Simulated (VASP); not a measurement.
A periodic (001) film of SiC (zinc blende) under biaxial in-plane strain, normal axis and ions relaxed with PBEsol. Gaps from PBEsol in VASP (PAW), over mesh and path in the film cell's folded zone.

```json
[
 {"strain (%)": "-1", "gap (eV)": "1.135"},
 {"strain (%)": "+0", "gap (eV)": "1.222"},
 {"strain (%)": "+1", "gap (eV)": "1.060"}
]
```

Q: Take the slope on the side of compression and predict the gap at -3 %.

A: The slope is 0.087 eV per cent, which gives 1.222 + (0.087)(-3) = 0.96 eV. The run gave 0.92 eV, -0.04 eV from the line.

The compound is SiC in the zinc blende structure. Strain is counted from the cubic cell with a = 4.36 Å, where the PBEsol relaxation met its force threshold at the first step, with a small stress left. At 0 % the film's normal axis then relaxed to 4.355 Å, so that cell is slightly tetragonal and its gap lies below the 1.234 eV of the cubic cell. This makes the slope on the side of compression too small, and part of the miss at -3 % comes from it.
